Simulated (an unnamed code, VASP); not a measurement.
# TePtSe in two plane-wave programs, part 2 of 3

One calculation is typed for both programs; each brings its own data sets. How far apart do they land? The cell is taken from a series of runs on this material, whose earlier steps may have relaxed, scaled, displaced or heated it; both programs get it as it stands.

VASP 6.6.1 and the unnamed code.

So far: Set-up; the unnamed code: zone-centre phonons, PBEsol, pair 1.

## 3. VASP: zone-centre phonons, PBEsol, pair 1

Level of this step: PBEsol; plane waves and PAW (Pt, Se, Te) (VASP).

The same cell, functional and mesh now go to VASP, with its own data sets.

Lines of VASP's logs that name or quote its potential files are left out.

INCAR

```
SYSTEM = TePtSe
PREC = Accurate
ENCUT = 500
EDIFF = 1E-08
NELM = 120
ISMEAR = 0
SIGMA = 0.01
LREAL = .FALSE.
ALGO = Normal
GGA = PS
NBANDS = 17
LASPH = .TRUE.
LORBIT = 11
LWAVE = .FALSE.
LCHARG = .FALSE.
ISIF = 2
IBRION = 8
GGA_COMPAT = .FALSE.
EFERMI = MIDGAP
NELMDL = -8
KPAR = 2
```

POSCAR

```
TePtSe
1.0
    3.8789908135      0.0000000000      0.0000000000
   -1.9394954068      3.3593045855      0.0000000000
    0.0000000000      0.0000000000     30.0000000000
Pt Se Te
1 1 1
Direct
    0.0000000000      0.0000000000      0.3335399700
    0.3333333333      0.6666666667      0.3753583757
    0.6666666667      0.3333333333      0.2877683209
```

KPOINTS

```
Automatic mesh
0
Gamma
9 9 1
0 0 0
```

Potentials, in the order of the species: Pt, Se and Te (PBE family, release 64).

The run is started by

```bash
$ mpirun -np 2 vasp_std
```

Numbers of over 12 decimals in the logs are rounded to 6 here.

What it wrote:

```text
[banner, memory and clock lines left out]
running    2 mpi-ranks, on    1 nodes
 distrk:  each k-point on    1 cores,    2 groups
 distr:  one band on    1 cores,    1 groups

 POSCAR found type information on POSCAR PtSeTe
 POSCAR found :  3 types and       3 ions
|                                                                             |
|               ----> ADVICE to this user running VASP <----                  |
|                                                                             |
|     You enforced a specific xc type in the INCAR file but a different       |
|     [... a line on the potential file left out ...]
|     I HOPE YOU KNOW WHAT YOU ARE DOING!                                     |
|                                                                             |

 LDA part: xc-table for (Slater+PW92), standard interpolation
 POSCAR, INCAR and KPOINTS ok, starting setup
 FFT: planning ... GRIDC
 FFT: planning ... GRID_SOFT
 FFT: planning ... GRID
 WAVECAR not read
 entering main loop
       N       E                     dE             d eps       ncg     rms          rms(c)
DAV:   1     0.166489533942E+03    0.16649E+03   -0.64723E+03   408   0.867E+02
DAV:   2     0.466714248397E+01   -0.16182E+03   -0.15253E+03   648   0.150E+02
DAV:   3    -0.157165910180E+02   -0.20384E+02   -0.20254E+02   518   0.666E+01
DAV:   4    -0.160740019803E+02   -0.35741E+00   -0.35673E+00   564   0.108E+01
DAV:   5    -0.160824264196E+02   -0.84244E-02   -0.84241E-02   644   0.156E+00
DAV:   6    -0.160824715460E+02   -0.45126E-04   -0.45126E-04   549   0.107E-01
DAV:   7    -0.160824734828E+02   -0.19367E-05   -0.19366E-05   653   0.187E-02
DAV:   8    -0.160824734980E+02   -0.15199E-07   -0.15180E-07   574   0.165E-03    0.124E+01
DAV:   9    -0.154828412945E+02    0.59963E+00   -0.42361E+00   525   0.182E+01    0.764E+00
DAV:  10    -0.153544496292E+02    0.12839E+00   -0.12669E+00   493   0.104E+01    0.300E+00
DAV:  11    -0.152942021748E+02    0.60247E-01   -0.12278E-01   548   0.328E+00    0.723E-01
DAV:  12    -0.152897632429E+02    0.44389E-02   -0.32932E-02   571   0.142E+00    0.232E-01
DAV:  13    -0.152898576440E+02   -0.94401E-04   -0.18342E-03   562   0.295E-01    0.183E-01
DAV:  14    -0.152899716083E+02   -0.11396E-03   -0.33829E-04   551   0.115E-01    0.622E-02
[...]
DAV:  25    -0.152900617987E+02   -0.58387E-06   -0.11890E-08   493   0.683E-04    0.342E-04
DAV:  26    -0.152900625285E+02   -0.72975E-06   -0.64625E-09   434   0.272E-04    0.146E-04
DAV:  27    -0.152900627938E+02   -0.26537E-06   -0.61488E-09   467   0.267E-04    0.116E-04
DAV:  28    -0.152900630750E+02   -0.28113E-06   -0.21463E-09   406   0.158E-04    0.674E-05
DAV:  29    -0.152900631867E+02   -0.11173E-06   -0.43877E-10   423   0.988E-05    0.570E-05
DAV:  30    -0.152900632227E+02   -0.35983E-07    0.35448E-10   423   0.606E-05    0.346E-05
DAV:  31    -0.152900632421E+02   -0.19448E-07    0.42008E-10   409   0.388E-05    0.672E-06
DAV:  32    -0.152900632464E+02   -0.42933E-08    0.53121E-10   440   0.143E-05
   1 F= -.15290063E+02 E0= -.15290063E+02  d E =0.000000E+00
 Linear response reoptimize wavefunctions to high precision
DAV:   1    -0.152900632487E+02   -0.22246E-08    0.53105E-10   418   0.966E-06
DAV:   2    -0.152900632487E+02   -0.50022E-10    0.54785E-10   454   0.201E-06
 Linear response DOF=           6
 Linear response progress:
  Degree of freedom:   1/  6
       N       E                     dE             d eps       ncg     rms          rms(c)
RMM:   1    -0.254578966038E+00   -0.25458E+00   -0.25130E-01  2580   0.331E+00
RMM:   2    -0.248915323277E+00    0.56636E-02   -0.73115E-03  2128   0.509E-01    0.198E-01
RMM:   3    -0.248747985078E+00    0.16734E-03   -0.42235E-04  2115   0.126E-01    0.119E-01
RMM:   4    -0.249199769376E+00   -0.45178E-03   -0.68507E-04  2212   0.143E-01    0.209E-02
RMM:   5    -0.249157419427E+00    0.42350E-04   -0.44508E-05  2249   0.412E-02    0.928E-03
RMM:   6    -0.249150705618E+00    0.67138E-05   -0.72262E-06  2331   0.147E-02    0.197E-03
RMM:   7    -0.249137949163E+00    0.12756E-04   -0.12244E-06  2420   0.605E-03    0.132E-03
RMM:   8    -0.249126688792E+00    0.11260E-04   -0.27374E-07  2376   0.275E-03    0.347E-04
RMM:   9    -0.249127208620E+00   -0.51983E-06   -0.93898E-08  2495   0.723E-04    0.148E-04
RMM:  10    -0.249128002119E+00   -0.79350E-06    0.36029E-08  2505   0.338E-04    0.251E-05
RMM:  11    -0.249128221690E+00   -0.21957E-06   -0.27169E-08  2530   0.132E-04    0.138E-05
RMM:  12    -0.249128217857E+00    0.38332E-08   -0.18123E-08  2523   0.698E-05    0.616E-06
 first order change of Fermi-energy  -0.66541E-01
 force on displaced ion       1 direction 1 : -13.680  -0.000   0.000
 Linear response progress:
  Degree of freedom:   2/  6
       N       E                     dE             d eps       ncg     rms          rms(c)
RMM:   1    -0.288616718071E+00   -0.28862E+00   -0.25360E-01   777   0.331E+00
RMM:   2    -0.283090851306E+00    0.55259E-02   -0.73216E-03   634   0.531E-01    0.210E-01
RMM:   3    -0.282858059920E+00    0.23279E-03   -0.61160E-04   638   0.149E-01    0.120E-01
RMM:   4    -0.283253660940E+00   -0.39560E-03   -0.75616E-04   705   0.150E-01    0.331E-02
RMM:   5    -0.283298175346E+00   -0.44514E-04   -0.48488E-05   699   0.415E-02    0.169E-02
[...]
RMM:   4    -0.763551688220E-01   -0.10941E-04   -0.31156E-05  2372   0.337E-02    0.617E-03
RMM:   5    -0.763492304145E-01    0.59384E-05   -0.76405E-07  2476   0.619E-03    0.219E-03
RMM:   6    -0.763442756857E-01    0.49547E-05   -0.17916E-07  2506   0.224E-03    0.403E-04
RMM:   7    -0.763447199973E-01   -0.44431E-06   -0.36779E-08  2537   0.633E-04    0.150E-04
RMM:   8    -0.763449425878E-01   -0.22259E-06    0.98584E-09  2542   0.252E-04    0.666E-05
RMM:   9    -0.763449689429E-01   -0.26355E-07   -0.47511E-10  2517   0.117E-04    0.331E-05
RMM:  10    -0.763449574712E-01    0.11472E-07    0.29828E-09  2418   0.928E-05    0.730E-06
RMM:  11    -0.763449764711E-01   -0.19000E-07   -0.72585E-09  2596   0.467E-05    0.384E-06
RMM:  12    -0.763449996795E-01   -0.23208E-07   -0.23798E-08  2542   0.378E-05    0.121E-06
RMM:  13    -0.763449999335E-01   -0.25404E-09   -0.62189E-09  2478   0.327E-05    0.574E-07
 first order change of Fermi-energy   0.45307E+00
 force on displaced ion       2 direction 1 :  -6.693  -0.001   0.001
 Linear response progress:
  Degree of freedom:   4/  6
       N       E                     dE             d eps       ncg     rms          rms(c)
RMM:   1    -0.111566130849E+00   -0.11157E+00    0.58941E-02   918   0.139E+00
RMM:   2    -0.110776427686E+00    0.78970E-03   -0.22308E-03   658   0.243E-01    0.161E-01
RMM:   3    -0.110606743302E+00    0.16968E-03   -0.14974E-04   713   0.558E-02    0.101E-01
RMM:   4    -0.110510554239E+00    0.96189E-04   -0.82170E-05   719   0.463E-02    0.142E-02
RMM:   5    -0.110523442516E+00   -0.12888E-04   -0.86645E-06   733   0.152E-02    0.806E-03
RMM:   6    -0.110537216562E+00   -0.13774E-04   -0.13083E-06   722   0.522E-03    0.316E-03
RMM:   7    -0.110543593780E+00   -0.63772E-05   -0.20429E-07   734   0.227E-03    0.114E-03
RMM:   8    -0.110542402668E+00    0.11911E-05   -0.96021E-08   727   0.150E-03    0.516E-04
RMM:   9    -0.110544227902E+00   -0.18252E-05   -0.21825E-08   731   0.467E-04    0.320E-04
RMM:  10    -0.110546623962E+00   -0.23961E-05   -0.19675E-08   724   0.411E-04    0.175E-04
RMM:  11    -0.110548948274E+00   -0.23243E-05   -0.14696E-08   723   0.358E-04    0.797E-05
RMM:  12    -0.110550774022E+00   -0.18257E-05    0.33753E-09   770   0.418E-04    0.845E-05
RMM:  13    -0.110551001185E+00   -0.22716E-06   -0.37345E-07   785   0.226E-04    0.536E-05
RMM:  14    -0.110551098391E+00   -0.97205E-07   -0.26545E-07   778   0.114E-04    0.153E-05
RMM:  15    -0.110551109603E+00   -0.11212E-07   -0.78821E-08   785   0.112E-04    0.141E-05
RMM:  16    -0.110551121036E+00   -0.11433E-07   -0.34675E-08   796   0.870E-05    0.381E-06
RMM:  17    -0.110551150072E+00   -0.29035E-07   -0.40301E-08   772   0.717E-05    0.501E-06
RMM:  18    -0.110551158369E+00   -0.82975E-08   -0.40077E-08   761   0.652E-05    0.147E-06
 first order change of Fermi-energy  -0.35454E-01
 force on displaced ion       2 direction 3 :   0.000  -0.000  -8.968
 Linear response progress:
  Degree of freedom:   5/  6
       N       E                     dE             d eps       ncg     rms          rms(c)
RMM:   1    -0.413105452089E-01   -0.41311E-01    0.33384E-02  3446   0.105E+00
RMM:   2    -0.408821720261E-01    0.42837E-03   -0.19735E-03  2329   0.221E-01    0.912E-02
RMM:   3    -0.408255934917E-01    0.56579E-04   -0.94367E-05  2252   0.552E-02    0.588E-02
RMM:   4    -0.407723368384E-01    0.53257E-04   -0.26328E-05  2375   0.300E-02    0.843E-03
RMM:   5    -0.407634061926E-01    0.89306E-05   -0.12145E-06  2469   0.654E-03    0.409E-03
RMM:   6    -0.407574208685E-01    0.59853E-05   -0.22677E-07  2489   0.264E-03    0.138E-03
RMM:   7    -0.407569801293E-01    0.44074E-06   -0.40741E-08  2531   0.709E-04    0.631E-04
RMM:   8    -0.407568749440E-01    0.10519E-06   -0.26997E-08  2532   0.276E-04    0.205E-04
RMM:   9    -0.407568634542E-01    0.11490E-07   -0.81297E-09  2536   0.115E-04    0.817E-05
RMM:  10    -0.407568774293E-01   -0.13975E-07   -0.36950E-09  2473   0.790E-05    0.116E-05
RMM:  11    -0.407568877358E-01   -0.10307E-07   -0.16749E-08  2591   0.450E-05    0.421E-06
RMM:  12    -0.407569004011E-01   -0.12665E-07    0.13454E-08  2543   0.357E-05    0.349E-06
RMM:  13    -0.407569126726E-01   -0.12271E-07    0.16571E-08  2527   0.333E-05    0.785E-07
RMM:  14    -0.407569126143E-01    0.58236E-10    0.97418E-09  2203   0.309E-05    0.360E-07
 first order change of Fermi-energy  -0.38634E+00
 force on displaced ion       3 direction 1 :  -8.525  -0.000  -0.000
 Linear response progress:
  Degree of freedom:   6/  6
       N       E                     dE             d eps       ncg     rms          rms(c)
RMM:   1    -0.774697286423E-01   -0.77470E-01    0.28166E-02   943   0.103E+00
RMM:   2    -0.764369236168E-01    0.10328E-02   -0.14421E-03   669   0.209E-01    0.148E-01
RMM:   3    -0.762396239134E-01    0.19730E-03   -0.12958E-04   703   0.585E-02    0.998E-02
RMM:   4    -0.761087742260E-01    0.13085E-03   -0.11584E-04   740   0.510E-02    0.209E-02
RMM:   5    -0.761139617663E-01   -0.51875E-05   -0.14203E-05   727   0.187E-02    0.124E-02
RMM:   6    -0.761280140484E-01   -0.14052E-04   -0.27891E-06   733   0.758E-03    0.478E-03
RMM:   7    -0.761322054050E-01   -0.41914E-05   -0.27871E-07   734   0.286E-03    0.178E-03
RMM:   8    -0.761324244834E-01   -0.21908E-06   -0.17416E-07   737   0.202E-03    0.110E-03
RMM:   9    -0.761345931957E-01   -0.21687E-05   -0.44284E-08   740   0.629E-04    0.790E-04
RMM:  10    -0.761362857649E-01   -0.16926E-05   -0.26474E-08   730   0.402E-04    0.500E-04
RMM:  11    -0.761409189986E-01   -0.46332E-05   -0.80777E-08   749   0.700E-04    0.173E-04
RMM:  12    -0.761426441808E-01   -0.17252E-05   -0.91699E-08   773   0.403E-04    0.240E-04
RMM:  13    -0.761433978763E-01   -0.75370E-06   -0.43614E-07   767   0.291E-04    0.574E-05
RMM:  14    -0.761434676601E-01   -0.69784E-07    0.36303E-08   785   0.147E-04    0.330E-05
RMM:  15    -0.761435079009E-01   -0.40241E-07   -0.19763E-07   795   0.160E-04    0.333E-05
RMM:  16    -0.761435301535E-01   -0.22253E-07   -0.10758E-07   802   0.913E-05    0.274E-05
RMM:  17    -0.761435919528E-01   -0.61799E-07   -0.52826E-08   815   0.866E-05    0.880E-06
RMM:  18    -0.761436040299E-01   -0.12077E-07    0.27952E-08   773   0.620E-05    0.845E-06
RMM:  19    -0.761436119962E-01   -0.79664E-08    0.11355E-08   744   0.533E-05    0.221E-06
 first order change of Fermi-energy  -0.36834E+00
 force on displaced ion       3 direction 3 :   0.000  -0.000  -9.883
 Linear response finished
```

OUTCAR, selected parts (step 3):

```text
ion  position               nearest neighbor table
   1  0.000  0.000  0.334-   2 2.57   2 2.57   2 2.57   3 2.63   3 2.63   3 2.63
   2  0.333  0.667  0.375-   1 2.57   1 2.57   1 2.57
   3  0.667  0.333  0.288-   1 2.63   1 2.63   1 2.63

  LATTYP: Found a hexagonal cell.
 ALAT       =     3.8789908135
 C/A-ratio  =     7.7339703656

 Subroutine GETGRP returns: Found  6 space group operations
 (whereof  6 operations were pure point group operations)

The static configuration has the point symmetry C_3v.

 Found     12 irreducible k-points:

   k-points           NKPTS =     12   k-points in BZ     NKDIM =     12   number of bands    NBANDS=     17

   dimension x,y,z NGX =    28 NGY =   28 NGZ =  224
   dimension x,y,z NGXF=    56 NGYF=   56 NGZF=  448

   ENCUT  =  500.0 eV  36.75 Ry    6.06 a.u.   7.07  7.07 54.70*2*pi/ulx,y,z

   NELECT =      22.0000    total number of electrons

 k-points in reciprocal lattice and weights: Automatic mesh
   0.00000000  0.00000000  0.00000000       0.012
   0.11111111  0.00000000  0.00000000       0.074
   0.22222222  0.00000000  0.00000000       0.074
   0.33333333  0.00000000  0.00000000       0.074
   0.44444444  0.00000000  0.00000000       0.074
   0.11111111  0.11111111  0.00000000       0.074
   0.22222222  0.11111111  0.00000000       0.148
   0.33333333  0.11111111  0.00000000       0.148
   0.44444444  0.11111111  0.00000000       0.074
   0.22222222  0.22222222  0.00000000       0.074
   0.33333333  0.22222222  0.00000000       0.148
   0.33333333  0.33333333  0.00000000       0.025

 average (electrostatic) potential at core
       1 -77.2675       2 -61.1948       3 -97.4179

  Total       -0.7019771     -0.7019771     -0.0120053      0.0000000      0.0000000     -0.0000000
  in kB       -2.8770285     -2.8770285     -0.0492033      0.0000000      0.0000000     -0.0000000
  external PRESSURE =      -1.9344201 kB  Pullay stress =       0.0000000 kB

  energy-cutoff  :      500.00
  volume of cell :      390.92
      direct lattice vectors                 reciprocal lattice vectors
     3.878990814  0.000000000  0.000000000     0.257799012  0.148840329  0.000000000
    -1.939495407  3.359304585  0.000000000     0.000000000  0.297680658  0.000000000
     0.000000000  0.000000000 30.000000000     0.000000000  0.000000000  0.033333333

 POSITION                                       TOTAL-FORCE (eV/Angst)
 -----------------------------------------------------------------------------------
      0.00000      0.00000     10.00620        -0.000000      0.000000     -0.004029
     -0.00000      2.23954     11.26075         0.000000     -0.000000      0.003118
      1.93950      1.11977      8.63305         0.000000     -0.000000      0.000911
 -----------------------------------------------------------------------------------
    total drift:                                0.000000      0.000000      0.000170

 Eigenvectors and eigenvalues of the dynamical matrix
 ----------------------------------------------------

   1 f  =    6.223670 THz    39.104471 2PiTHz  207.599279 cm-1    25.739019 meV
             X         Y         Z           dx          dy          dz
      0.000000  0.000000 10.006199    -0.000000   -0.000000   -0.649866
     -0.000000  2.239536 11.260751     0.000000    0.000000    0.722913
      1.939495  1.119768  8.633050     0.000000    0.000000    0.234671

   2 f  =    5.810970 THz    36.511400 2PiTHz  193.833089 cm-1    24.032229 meV
             X         Y         Z           dx          dy          dz
      0.000000  0.000000 10.006199    -0.630458    0.315401    0.000000
     -0.000000  2.239536 11.260751     0.508370   -0.254323   -0.000000
      1.939495  1.119768  8.633050     0.379353   -0.189780   -0.000000

   3 f  =    5.810970 THz    36.511400 2PiTHz  193.833089 cm-1    24.032229 meV
             X         Y         Z           dx          dy          dz
      0.000000  0.000000 10.006199    -0.315401   -0.630458    0.000000
     -0.000000  2.239536 11.260751     0.254323    0.508370   -0.000000
      1.939495  1.119768  8.633050     0.189780    0.379353   -0.000000

   4 f  =    5.174317 THz    32.511193 2PiTHz  172.596640 cm-1    21.399246 meV
             X         Y         Z           dx          dy          dz
      0.000000  0.000000 10.006199     0.000000    0.000000    0.303325
     -0.000000  2.239536 11.260751    -0.000000   -0.000000    0.529785
      1.939495  1.119768  8.633050     0.000000    0.000000   -0.792036

   5 f  =    4.518265 THz    28.389096 2PiTHz  150.713094 cm-1    18.686034 meV
             X         Y         Z           dx          dy          dz
      0.000000  0.000000 10.006199    -0.118425    0.059244   -0.000000
     -0.000000  2.239536 11.260751    -0.619792    0.310062   -0.000000
      1.939495  1.119768  8.633050     0.633768   -0.317054   -0.000000

   6 f  =    4.518265 THz    28.389096 2PiTHz  150.713094 cm-1    18.686034 meV
             X         Y         Z           dx          dy          dz
      0.000000  0.000000 10.006199     0.059244    0.118425   -0.000000
     -0.000000  2.239536 11.260751     0.310062    0.619792    0.000000
      1.939495  1.119768  8.633050    -0.317054   -0.633768   -0.000000

   7 f/i=    0.000952 THz     0.005984 2PiTHz    0.031770 cm-1     0.003939 meV
             X         Y         Z           dx          dy          dz
      0.000000  0.000000 10.006199     0.000000    0.000000    0.696899
     -0.000000  2.239536 11.260751     0.000000    0.000000    0.443536
      1.939495  1.119768  8.633050     0.000000    0.000000    0.563567

   8 f/i=    0.001193 THz     0.007497 2PiTHz    0.039801 cm-1     0.004935 meV
             X         Y         Z           dx          dy          dz
      0.000000  0.000000 10.006199    -0.688324    0.108264    0.000000
     -0.000000  2.239536 11.260751    -0.438010    0.068893    0.000000
      1.939495  1.119768  8.633050    -0.556970    0.087603    0.000000

   9 f/i=    0.001193 THz     0.007497 2PiTHz    0.039801 cm-1     0.004935 meV
             X         Y         Z           dx          dy          dz
      0.000000  0.000000 10.006199    -0.108264   -0.688324    0.000000
     -0.000000  2.239536 11.260751    -0.068893   -0.438010    0.000000
      1.939495  1.119768  8.633050    -0.087603   -0.556970    0.000000

 ELASTIC MODULI CONTR FROM IONIC RELAXATION (kBar)
 Direction    XX          YY          ZZ          XY          YZ          ZX
 --------------------------------------------------------------------------------
 XX        -144.7490    -79.4241   -134.1038      0.0000     62.8707     -0.0000
 YY         -79.4241   -144.7490   -134.1038      0.0000    -62.8707      0.0000
 ZZ        -134.1038   -134.1038   -161.2310      0.0000     -0.0000     -0.0000
 XY           0.0000      0.0000      0.0000    -32.6625      0.0000     58.4250
 YZ          62.8707    -62.8707     -0.0000      0.0000   -123.8364      0.0000
 ZX          -0.0000      0.0000     -0.0000     58.4250      0.0000   -106.8022
 --------------------------------------------------------------------------------
```

## 4. Differences

Known differences besides the potentials themselves: fixed occupations in the unnamed code, narrow Gaussian smearing in VASP; the unnamed code cuts the interaction across the vacuum, VASP repeats the sheet without a dipole correction; the data sets hold 50 valence electrons in the unnamed code (on its PAW soft_1 files) and 22 in VASP; the cutoff is 420 eV in the unnamed code and 500 eV in VASP; the unnamed code makes its cores anew for this functional, VASP keeps those of its PBE data sets. Total energies have different zeros and are not compared.

The two programs side by side:

```
                  quantity  unnamed  VASP  difference
optical mode 1 to 2 (cm⁻¹)   150.7  150.7     -0.04 %
     optical mode 3 (cm⁻¹)   172.1  172.6     -0.29 %
optical mode 4 to 5 (cm⁻¹)   193.3  193.8     -0.25 %
     optical mode 6 (cm⁻¹)   207.2  207.6     -0.20 %
```

Modes are paired by rising frequency, not by their patterns, so a pair may set unlike modes beside each other; they are those without the splitting of longitudinal modes. Where the cell holds vacuum, a pressure given here is an average over it and none of the material.

(Part 2 of 3 ends here.)

[Lines on the potential files, build, host, timing and source positions are cut from VASP's logs without a mark.]

[Logs are printed without paths, hosts, clocks, repeated set-up lines and the standing remarks that a program may print on its own settings, such as how far it seeks lower states.]

[Hosts, paths, dates, database ids (printed as entryN), source tags and the programs' standing remarks are cut or masked in the printed files.]

[VASP runs that did not converge can be left out without a line of their own.]
